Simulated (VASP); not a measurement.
# VGeB (VGeB in the AlB2 type) (P-6m2) in VASP: notebook, part 2 of 2

VASP 6.6.1. Earlier steps stand in the parts before.

## 3. Single point, PBEsol

This run uses another cell than the first one, of 14.46 Å³/atom, 1.268 times its volume.

File INCAR:

```
SYSTEM = VGeB
PREC = Accurate
ENCUT = 520
EDIFF = 1E-7
ISMEAR = 0
SIGMA = 0.1
LREAL = .FALSE.
LASPH = .TRUE.
NELM = 60
ALGO = Normal
ISIF = 2
LWAVE = .FALSE.
LCHARG = .FALSE.
GGA = PS
NBANDS = 22
```

File KPOINTS:

```
regular mesh
0
G
  6 6 6
  0 0 0
```

File POSCAR:

```
VGeB
1.0
    3.6265700000      0.0000000000      0.0000000000
   -1.8132800000      3.1407000000      0.0000000000
    0.0000000000      0.0000000000      3.8079000000
V B Ge
1 1 1
Direct
    0.0000000000      0.0000000000      0.0000000000
    0.3333333300      0.6666666700      0.5000000000
    0.6666666700      0.3333333300      0.5000000000
```

Potentials or basis: VASP PAW PBE potentials, release 64 (V_sv, B, Ge_d).

Run with:

```sh
$ cat potpaw_PBE.64/V_sv/POTCAR potpaw_PBE.64/B/POTCAR potpaw_PBE.64/Ge_d/POTCAR > POTCAR
$ mpirun -np 1 vasp_std > vasp.out
```

OUTCAR:

```text
SYSTEM = VGeB
   PREC = Accurate
   ENCUT = 520
   EDIFF = 1E-7
   ISMEAR = 0
   LREAL = .FALSE.
   LASPH = .TRUE.
   NELM = 60
   ISIF = 2
   GGA = PS

 ion  position               nearest neighbor table
   1  0.000  0.000  0.000-   3 2.83   3 2.83   3 2.83   3 2.83   3 2.83   3 2.83
   2  0.333  0.667  0.500-   3 2.09   3 2.09   3 2.09
   3  0.667  0.333  0.500-   2 2.09   2 2.09   2 2.09   1 2.83   1 2.83   1 2.83   1 2.83   1 2.83
                             1 2.83

  LATTYP: Found a hexagonal cell.
 ALAT       =     3.6265700000
 C/A-ratio  =     1.0500004136

  Lattice vectors:

 A1 = (   3.6265700000,   0.0000000000,   0.0000000000)
 A2 = (  -1.8132800000,   3.1407000000,   0.0000000000)
 A3 = (   0.0000000000,   0.0000000000,   3.8079000000)

Analysis of symmetry for initial positions (statically):
=====================================================================
 Subroutine PRICEL returns:
 Original cell was already a primitive cell.

 Routine SETGRP: Setting up the symmetry group for a
 hexagonal supercell.

 Subroutine GETGRP returns: Found 12 space group operations
 (whereof 12 operations were pure point group operations)
 out of a pool of 24 trial point group operations.

The static configuration has the point symmetry D_3h.

Analysis of symmetry for dynamics (positions and initial velocities):
=====================================================================
 Subroutine PRICEL returns:
 Original cell was already a primitive cell.

 Routine SETGRP: Setting up the symmetry group for a
 hexagonal supercell.

 Subroutine GETGRP returns: Found 12 space group operations
 (whereof 12 operations were pure point group operations)
 out of a pool of 24 trial point group operations.

The dynamic configuration has the point symmetry D_3h.

 Subroutine INISYM returns: Found 12 space group operations
 (whereof 12 operations are pure point group operations),
 and found     1 'primitive' translations

----------------------------------------------------------------------------------------

                                     Primitive cell

  volume of cell :      43.3719

  direct lattice vectors                    reciprocal lattice vectors
     3.626570000  0.000000000  0.000000000     0.275742644  0.159199739  0.000000000
    -1.813280000  3.140700000  0.000000000     0.000000000  0.318400357  0.000000000
     0.000000000  0.000000000  3.807900000     0.000000000  0.000000000  0.262611938

  length of vectors
     3.626570000  3.626565986  3.807900000     0.318400004  0.318400357  0.262611938

  position of ions in fractional coordinates (direct lattice)
     0.000000000  0.000000000  0.000000000
     0.333333330  0.666666670  0.500000000
     0.666666670  0.333333330  0.500000000

  ion indices of the primitive-cell ions
   primitive index   ion index
                 1           1
                 2           2
                 3           3

----------------------------------------------------------------------------------------

 KPOINTS: regular mesh

Automatic generation of k-mesh.
 Grid dimensions read from file:
 generate k-points for:    6    6    6

 Generating k-lattice:

  Cartesian coordinates                     Fractional coordinates (reciprocal lattice)
     0.045957107  0.026533290  0.000000000     0.166666667 -0.000000000  0.000000000
     0.000000000  0.053066726  0.000000000     0.000000000  0.166666667  0.000000000
     0.000000000  0.000000000  0.043768656     0.000000000  0.000000000  0.166666667

  Length of vectors
     0.053066667  0.053066726  0.043768656

  Shift w.r.t. Gamma in fractional coordinates (k-lattice)
     0.000000000  0.000000000  0.000000000

 Subroutine IBZKPT returns following result:
 ===========================================

 Found     28 irreducible k-points:

 Following reciprocal coordinates:
            Coordinates               Weight
  0.000000  0.000000  0.000000      1.000000
  0.166667 -0.000000  0.000000      6.000000
  0.333333 -0.000000  0.000000      6.000000
  0.500000 -0.000000  0.000000      3.000000
  0.166667  0.166667  0.000000      6.000000
  0.333333  0.166667  0.000000     12.000000
[... 16 lines left out ...]
  0.166667 -0.000000  0.500000      6.000000
  0.333333 -0.000000  0.500000      6.000000
 [... further k-points ...]
   k-points           NKPTS =     28   k-points in BZ     NKDIM =     28   number of bands    NBANDS=     22
   number of dos      NEDOS =    301   number of ions     NIONS =      3
   total plane-waves  NPLWV =  21952
   dimension x,y,z NGX =    28 NGY =   28 NGZ =   28
   dimension x,y,z NGXF=    56 NGYF=   56 NGZF=   56
   ions per type =               1   1   1
   NGX,Y,Z   is equivalent  to a cutoff of  12.84, 12.84, 12.22 a.u.
   NGXF,Y,Z  is equivalent  to a cutoff of  25.67, 25.67, 24.45 a.u.
 SYSTEM =  VGeB
   PREC   = accura    normal or accurate (medium, high low for compatibility)
   ISTART =      0    job   : 0-new  1-cont  2-samecut
   ICHARG =      2    charge: 1-file 2-atom 10-const
   ISPIN  =      1    spin polarized calculation?
   LNONCOLLINEAR =      F non collinear calculations
   LSORBIT =      F    spin-orbit coupling
   LASPH  =      T    aspherical Exc in radial PAW
   ENCUT  =  520.0 eV  38.22 Ry    6.18 a.u.   6.74  6.74  7.08*2*pi/ulx,y,z
   NELM   =     60;   NELMIN=  2; NELMDL= -5     # of ELM steps
   EDIFF  = 0.1E-06   stopping-criterion for ELM
   LREAL  =      F    real-space projection
   EDIFFG = 0.1E-05   stopping-criterion for IOM
   NSW    =      0    number of steps for IOM
   IBRION =     -1    ionic relax: 0-MD 1-quasi-New 2-CG
   NFREE  =      0    steps in history (QN), initial steepest desc. (CG)
   ISIF   =      2    stress and relaxation
   ISYM   =      2    0-nonsym 1-usesym 2-fastsym
   POTIM  = 0.5000    time-step for ionic-motion
   TEBEG  =    0.0;   TEEND  =   0.0 temperature during run
   PSTRESS=    0.0 pullay stress
   NELECT =      30.0000    total number of electrons
   NUPDOWN=      -1.0000    fix difference up-down
   EMIN   =  10.00;   EMAX   =-10.00  energy-range for DOS
   EFERMI =   0.00;   METHOD = LEGACY
   ISMEAR =     0;   SIGMA  =   0.10  broadening in eV -4-tet -1-fermi 0-gaus
   EFERMI_NEDOS =   21; number of points for ismear=-14 and -15
   IALGO  =     38    algorithm
   IMIX   =      4    mixing-type and parameters
     AMIX     =   0.40;   BMIX     =  1.00
     AMIX_MAG =   1.60;   BMIX_MAG =  1.00
  volume/ion in A,a.u.               =      14.46        97.56
  Fermi-wavevector in a.u.,A,eV,Ry     =   1.447813  2.735970 28.520034  2.096163
  Thomas-Fermi vector in A             =   2.565725
   LORBIT       =      0    0 simple, 1 ext, 2 COOP (PROOUT), +10 PAW based schemes
   GGA     = PS    functional components
   LHFCALC =     F    Hartree Fock is set to
   AEXX    =    0.0000 exact exchange contribution
   IVDW    =     0    specifies the selected vdW correction
   LEPSILON=     F    determine dielectric tensor
   LRPA    =     F    only Hartree local field effects (RPA)
 non-spin polarized calculation
 Gauss-broadening in eV      SIGMA  =   0.10
  energy-cutoff  :      520.00
  volume of cell :       43.37
 maximum number of plane-waves:      1188
 NGX is ok and might be reduce to    28
   NGX = 13   NGY = 13   NGZ = 15

 number of electron      29.9999997 magnetization

 Free energy of the ion-electron system (eV)
  ---------------------------------------------------
  ext. energy  EPLUGINS =         0.00000000
  ---------------------------------------------------
  free energy    TOTEN  =       -19.67559403 eV

  energy without entropy =      -19.65475850  energy(sigma->0) =      -19.66517627

 E-fermi :   7.5186     XC(G=0): -11.6025

 val. band max:        7.5173051356   @ k =   0.1667   0.1667   0.5000
 cond. band min:       7.5441108365   @ k =   0.3333   0.1667   0.0000
 fundamental gap:      0.0268057009
 Fermi energy:         7.5186309145

 k-point     1 :       0.0000    0.0000    0.0000
  band No.  band energies     occupation
      1     -57.0513      2.00000
      2     -31.0082      2.00000
      3     -31.0006      2.00000
      4     -31.0005      2.00000
      5     -17.5326      2.00000
      6     -17.5263      2.00000
[... 574 lines left out ...]
      6     -17.5084      2.00000
[... 14 lines left out ...]
     21      14.0020      0.00000
     22      14.1263      0.00000

 [... further k-points ...]

------------------------ aborting loop because EDIFF is reached ----------------------------------------

  FORCE on cell =-STRESS in cart. coord.  units (eV):
  Direction    XX          YY          ZZ          XY          YZ          ZX
  --------------------------------------------------------------------------------------
  -------------------------------------------------------------------------------------
  Total       -5.9305932     -5.9305866     -6.5702143     -0.0000094      0.0000000      0.0000000
  in kB     -219.0789553   -219.0787114   -242.7068677     -0.0003488      0.0000000      0.0000000
  external PRESSURE =    -226.9548448 kB  Pullay stress =       0.0000000 kB

 VOLUME and BASIS-vectors are now :
 -----------------------------------------------------------------------------
  energy-cutoff  :      520.00
  volume of cell :       43.37
      direct lattice vectors                 reciprocal lattice vectors
     3.626570000  0.000000000  0.000000000     0.275742644  0.159199739  0.000000000
    -1.813280000  3.140700000  0.000000000     0.000000000  0.318400357  0.000000000
     0.000000000  0.000000000  3.807900000     0.000000000  0.000000000  0.262611938

 POSITION                                       TOTAL-FORCE (eV/Angst)
 -----------------------------------------------------------------------------------
      0.00000      0.00000      0.00000         0.000000     -0.000000      0.000000
      0.00000      2.09380      1.90395        -0.000000      0.000000      0.000000
      1.81329      1.04690      1.90395        -0.000000      0.000000      0.000000
 -----------------------------------------------------------------------------------
    total drift:                                0.000030      0.000018     -0.000000

  FREE ENERGIE OF THE ION-ELECTRON SYSTEM (eV)
  ---------------------------------------------------
  free  energy   TOTEN  =       -19.6755940317 eV

  energy  without entropy=      -19.6547585040  energy(sigma->0) =      -19.66517627
```

stdout:

```text
POSCAR found type information on POSCAR V B Ge
 POSCAR found :  3 types and       3 ions
 scaLAPACK will be used
 -----------------------------------------------------------------------------
|                                                                             |
|                                                                             |
|     You enforced a specific xc type in the INCAR file but a different       |
|     I HOPE YOU KNOW WHAT YOU ARE DOING!                                     |
|                                                                             |
 -----------------------------------------------------------------------------

 LDA part: xc-table for (Slater+PW92), standard interpolation
 POSCAR, INCAR and KPOINTS ok, starting setup
 FFT: planning ... GRIDC
 FFT: planning ... GRID_SOFT
 FFT: planning ... GRID
 WAVECAR not read
 entering main loop
```

It took 13 s on 1 thread of Intel Xeon 6975P-C (Granite Rapids), shared host; peak memory 0.17 GiB.

Results:

```
Free energy            : -19.6756 eV
Pressure               : -22.7 GPa
Band gap on the k mesh : zero (band 15 reaches 7.87 eV, above the bottom of band 16 at 6.94 eV)
```

Stress tensor (GPa, compression positive):
```
-21.91   0.00   0.00
  0.00 -21.91   0.00
  0.00   0.00 -24.27
```

Levels at points of the mesh, in eV from the Fermi level:
```tsv
k point	band 12	band 13	band 14	band 15	band 16	band 17	band 18	band 19
(0.00, 0.00, 0.00)	-2.73	-2.73	-1.92	-0.02	-0.02	0.98	0.98	1.33
(0.50, 0.00, 0.00)	-3.84	-2.78	-2.24	-0.24	0.39	0.59	1.48	2.13
(0.00, 0.00, 0.50)	-1.58	-1.58	-1.01	-1.01	-0.58	-0.58	0.00	2.37
(0.50, 0.00, 0.50)	-4.31	-3.98	-3.28	0.31	0.47	0.88	1.14	1.41
```

Caveat: the PAW data sets were made with another functional, which shifts forces and pressure a little.
